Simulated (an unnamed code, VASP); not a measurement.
**Cross-check of NaCr20 (Na/Cr(100)) between VASP and the unnamed code**

Wanted: the spread between two codes on one cell, functional and k mesh. The cell is taken from a series of runs on this material, whose earlier steps may have relaxed, scaled, displaced or heated it; both programs get it as it stands.

Program: the unnamed code. Level of theory: plane waves, with VASP 6.6.1 beside it; single point at LDA. Results are calculated unless marked as measured.

## 1. The structure

The cell holds 21 atoms: 20 Cr and 1 Na. Its edges and angles: a = 5.760 Å, b = 5.760 Å, c = 26.171 Å, α = 90.0°, β = 90.0°, γ = 90.0°. Vacuum lies along c.

## 2. The unnamed code: single point, LDA

The unnamed code runs on its default PAW (the set named soft_2) files.

A single point gives forces, pressure and levels at one fixed geometry, so differences don't come from the geometry; what else differs is listed under the comparison.

Input file input.yaml:

```yaml
crystal:
  lattice:
    - [5.76, 0.0, 0.0]
    - [0.0, 5.76, 0.0]
    - [0.0, 0.0, 26.1705237269]
  atoms:
    - { symbol: Cr, position: [0.0, 0.0, 0.3438983527], spin: 2.0 }
    - { symbol: Cr, position: [0.25, 0.25, 0.3989220892], spin: -2.0 }
    - { symbol: Cr, position: [3.00672e-05, 3.00672e-05, 0.4537036854], spin: 2.0 }
    - { symbol: Cr, position: [0.25, 0.25, 0.5106230713], spin: -2.0 }
    - { symbol: Cr, position: [-0.0008835168, -0.0008835168, 0.5611834024], spin: 2.0 }
    - { symbol: Cr, position: [0.0, 0.5, 0.3438983527], spin: 2.0 }
    - { symbol: Cr, position: [0.25, 0.75, 0.3989220892], spin: -2.0 }
    - { symbol: Cr, position: [3.00672e-05, 0.4999699328, 0.4537036854], spin: 2.0 }
    - { symbol: Cr, position: [0.25, 0.75, 0.5101852035], spin: -2.0 }
    - { symbol: Cr, position: [-0.0008835168, 0.5008835168, 0.5611834024], spin: 2.0 }
    - { symbol: Cr, position: [0.5, 0.0, 0.3438983527], spin: 2.0 }
    - { symbol: Cr, position: [0.75, 0.25, 0.3989220892], spin: -2.0 }
    - { symbol: Cr, position: [0.4999699328, 3.00672e-05, 0.4537036854], spin: 2.0 }
    - { symbol: Cr, position: [0.75, 0.25, 0.5101852035], spin: -2.0 }
    - { symbol: Cr, position: [0.5008835168, -0.0008835168, 0.5611834024], spin: 2.0 }
    - { symbol: Cr, position: [0.5, 0.5, 0.3438983527], spin: 2.0 }
    - { symbol: Cr, position: [0.75, 0.75, 0.3989220892], spin: -2.0 }
    - { symbol: Cr, position: [0.4999699328, 0.4999699328, 0.4537036854], spin: 2.0 }
    - { symbol: Cr, position: [0.75, 0.75, 0.509914337], spin: -2.0 }
    - { symbol: Cr, position: [0.5008835168, 0.5008835168, 0.5611834024], spin: 2.0 }
    - { symbol: Na, position: [0.25, 0.25, 0.6571999889] }
magnetization:
  spin_polarized: true
kpoints:
  mp_grid: { grid: [5, 5, 1] }
hamiltonian:
  xc: lda
scf:
  occupations: { method: fermi_dirac, width: 0.1 }
  convergence: { dr2_threshold: 1.0e-08 }
efield:
  axis: 3
  dipole_correction: true
  ramp_position: 0.97
  ramp_width: 0.06
output:
  write_potential: true
  write_density: true
  volumetric_format: npy
```

Started as:

```bash
> dft run input.yaml --threads 4 --pin off --max-ram 12288MiB --backend cpu --events-out ev --progress --plain --runs-dir out
```

Numbers of over 12 decimals in the logs are rounded to 6 here.

Output:

```text
Engine: dft, aarch64-unknown-linux-gnu
Pseudopotentials: kind: paw
Pseudopotential: Cr, paw, valence charge 14, recommended cutoff 420 eV (normal), Cr.paw
Pseudopotential: Na, paw, valence charge 9, recommended cutoff 420 eV (normal), Na.paw
Functional definition: SPW92
  exchange = slater_x
  correlation = pw_c
Crystal: 21 atoms, lattice volume = 868.275 Å³
Basis set: ecut = 420 eV, 17019 PW (Γ)
Bands: 198, of which v1, the nominal top of the filled ones, is band 145 counted from 1 (144 counted from 0)
Symmetry: 8 space group operations
k-points: 6 of 25
Non-local potential: Cr, projectors of the file, l = 0: 3, l = 1: 2, l = 2: 3, l = 3: 1
Non-local potential: Na, projectors of the file, l = 0: 3, l = 1: 2, l = 2: 1
PAW form: soft (Blöchl's): semilocal exchange-correlation on the pseudo side does not see the compensation charge
PAW frozen core: Cr, regenerated for the run's functional, and the local potential with it (the file was generated under x = pbe(κ = 0.804, μ = 0.219515), c = pbe(β = 0.066725))
PAW frozen core: Na, regenerated for the run's functional, and the local potential with it (the file was generated under x = pbe(κ = 0.804, μ = 0.219515), c = pbe(β = 0.066725))
PAW one-centre angular grid: Cr, 590 points (default); XC on 64 Gauss nodes
PAW one-centre angular grid: Na, 110 points (default); XC on 64 Gauss nodes
Initial density: superposition of atomic densities (neutral atoms: chi_scale 0, normalization atom)
Starting moments: Σ|m| = 40 μB on 20 of 21 sites
Initial wavefunctions: pseudopotential atomic-orbital guess
Functional: x = slater, c = lda
SCF iter   1: F=—  HF=-67966.373965 eV  |F-HF|=—  |Δ(HF+E_count)|=         —  Δρ=8.46e-2 (↑8.46e-2 ↓7.87e-2)  dr2=1.57e2  dr2_m=2.60e1  M=6.459 μB ∫|m|=11.937 μB  β_m=1.00  ethr=3.10e-3  p=-0.000 e·Å  D=-4.87e-7 V/Å  ΔV_dip=0.00 eV  dr2_dipole=2.43e-1  V_vac-E_F(+/−)=6.54/6.54 eV  ⟨swp⟩=9.3  Hψ=11628  notcnv=0  defer=1
Mixer restart at iter 1: flushing history
efield: sawtooth ramp at fractional position 0.9700 (set: `efield.ramp_position`, or a place that a band, a saddle search or an elastic batch's reference lends), width 0.0600; the density the first Hamiltonian is built on has a dipole p = -0.000 e·Å; the dipole correction subtracts the counter field D = -4.87e-7 V/Å, which shifts the + side's vacuum level by +0.00 eV against the − side's; the planar-averaged density in the ramp window peaks in size at 8.6e-6 e/Å³
preconditioner: auto → LDOS  [metal: Δε(μ)=0.023 eV  Ē_g=5.559 eV  σ=0.100 eV  W_gap=0.06  n_scr=158 (ndim 8)  ℏωp=14.2 eV  f_vac=0.616  D(μ)=21.36/eV (n_scr^D=120)]
spin=Collinear: LDOS preconditioning applied to the charge; magnetization (m = ρ↑ − ρ↓) channel mixes plain (no charge-response kernel on spin).
SCF iter   2: F=—  HF=-67934.600079 eV  |F-HF|=—  |Δ(HF+E_count)|=    3.18e1  Δρ=8.46e-2 (↑8.46e-2 ↓6.54e-2)  dr2=2.33e1  dr2_m=4.27e1  M=-7.386 μB ∫|m|=18.719 μB  β_m=0.65  ethr=3.10e-3  p=0.162 e·Å  D=3.38e-2 V/Å  ΔV_dip=-0.89 eV  dr2_dipole=2.32e-2  V_vac-E_F(+/−)=4.68/5.56 eV  ⟨swp⟩=3.9  Hψ=6459  notcnv=0  defer=22
density mixer auto → msr1: a metal under ldos (density of states about μ 2.80 of a free-electron gas's, 158 screened modes)
SCF iter   3: F=—  HF=-67918.309222 eV  |F-HF|=—  |Δ(HF+E_count)|=    1.63e1  Δρ=6.40e-2 (↑5.77e-2 ↓6.40e-2)  dr2=4.09e0  dr2_m=2.81e1  M=-12.334 μB ∫|m|=29.616 μB  β_m=0.82  ethr=3.10e-3  p=0.321 e·Å  D=6.68e-2 V/Å  ΔV_dip=-1.75 eV  dr2_dipole=7.29e-3  V_vac-E_F(+/−)=2.88/4.63 eV  ⟨swp⟩=3.4  Hψ=5320  notcnv=0  defer=4
SCF iter   4: F=—  HF=-67911.694235 eV  |F-HF|=—  |Δ(HF+E_count)|=    6.61e0  Δρ=1.54e-2 (↑1.54e-2 ↓1.25e-2)  dr2=4.96e0  dr2_m=1.42e-1  M=-10.290 μB ∫|m|=19.542 μB  β_m=0.74  ethr=1.41e-3  p=0.314 e·Å  D=6.55e-2 V/Å  ΔV_dip=-1.71 eV  dr2_dipole=8.55e-3  V_vac-E_F(+/−)=2.71/4.42 eV  ⟨swp⟩=4.4  Hψ=6313  notcnv=0
SCF iter   5: F=—  HF=-67910.752374 eV  |F-HF|=—  |Δ(HF+E_count)|=   9.42e-1  Δρ=1.90e-2 (↑1.41e-2 ↓1.90e-2)  dr2=5.98e-1  dr2_m=2.07e0  M=-13.830 μB ∫|m|=29.929 μB  β_m=0.79  ethr=1.41e-3  p=0.341 e·Å  D=7.11e-2 V/Å  ΔV_dip=-1.86 eV  dr2_dipole=3.68e-4  V_vac-E_F(+/−)=2.40/4.26 eV  ⟨swp⟩=3.1  Hψ=5419  notcnv=0  defer=1
SCF iter   6: F=—  HF=-67910.480396 eV  |F-HF|=—  |Δ(HF+E_count)|=   2.72e-1  Δρ=8.56e-3 (↑7.34e-3 ↓8.56e-3)  dr2=1.83e-1  dr2_m=4.53e-1  M=-14.150 μB ∫|m|=31.522 μB  β_m=0.68  ethr=2.07e-4  p=0.312 e·Å  D=6.50e-2 V/Å  ΔV_dip=-1.70 eV  dr2_dipole=8.69e-4  V_vac-E_F(+/−)=2.39/4.10 eV  ⟨swp⟩=3.1  Hψ=5021  notcnv=0  defer=1
SCF iter   7: F=—  HF=-67910.380388 eV  |F-HF|=—  |Δ(HF+E_count)|=   1.00e-1  Δρ=4.26e-3 (↑4.03e-3 ↓4.26e-3)  dr2=2.18e-2  dr2_m=1.32e-1  M=-14.192 μB ∫|m|=31.652 μB  β_m=0.84  ethr=6.34e-5  p=0.306 e·Å  D=6.38e-2 V/Å  ΔV_dip=-1.67 eV  dr2_dipole=1.78e-3  V_vac-E_F(+/−)=2.40/4.07 eV  ⟨swp⟩=2.6  Hψ=4365  notcnv=0  defer=1
[...]
E sigma→0 (E₀):  -67910.038356 eV
Entropy (-TS):   -0.651246 eV (-31.012 meV/atom)
Fermi energy:    2.932510 eV
Dipole field:    D = 0.056942 V/Å  (p = 0.273230 e·Å, saw-weighted, corrected)
Work function:   Φ+ = 2.5251 eV   Φ− = 4.0153 eV
Levels:          The Fermi level and band energies are counted from a zero that moves with the ramp; work functions are not
--- Per-component energies (eV) ---
  E_band       = -7592.276505
  E_kinetic    = 6962.886982
  E_local      = -527385.605519  (includes V_loc(G=0)·N_el)
  E_nonlocal   = 1813.752422
  E_hartree    = 259727.355704
  E_xc         = -2790.799492
  E_vxc        = -3580.132609  (∫ρ·V_xc dr)
  E_paw        = -23084.001057  (= ΣΔE_a)
  E_vpaw       = -4875.174220  (= ΣTr[D̂ρ^β])
  E_aug_tail   = 0.006773  (compensation charges beyond the density's cutoff)
  E_efield     = 0.007779  (sawtooth field / dipole correction)
  E_vefield    = 17.273409  (∫n·V_field dr)
  E_ewald      = 216839.240290
  E_core_change = 7.443385  (= ΣΔE_core)
  E_smearing   = -0.651246  (= −TS)
  E_closure    = 0.000000  (closes the sum)
  Σ components = -67910.363979   (vs F -67910.363979, Δ=0.00e0)
--- Band table (eV; the first three rows and the last of 12) ---
  k-point 0 ↑: bands = [... 141 lower, 3.3832, 3.3894, 3.4165, 3.6324, 3.6324, 3.6769, 3.6769, 3.8064, ... 49 higher]
  k-point 1 ↑: bands = [... 141 lower, 3.3672, 3.4536, 3.4900, 3.5804, 3.7471, 3.7481, 3.7618, 3.7622, ... 49 higher]
  k-point 2 ↑: bands = [... 141 lower, 3.3354, 3.5612, 3.6000, 3.6085, 3.6427, 3.6965, 3.7764, 3.7853, ... 49 higher]
  k-point 5 ↓: bands = [... 141 lower, 2.0026, 2.0217, 2.1472, 2.1730, 2.2155, 2.2226, 2.2553, 2.3130, ... 49 higher]
```

Elapsed: 4 min, on 4 threads of Arm Neoverse V1, shared host; peak memory 4.3 GiB.

(Continued in part 2 of 2.)

[Lines on the potential files, build, host, timing and source positions are cut from VASP's logs without a mark.]

[Logs are printed without paths, hosts, clocks, repeated set-up lines and the standing remarks that a program may print on its own settings, such as how far it seeks lower states.]

[Hosts, paths, dates, database ids (printed as entryN), source tags and the programs' standing remarks are cut or masked in the printed files.]
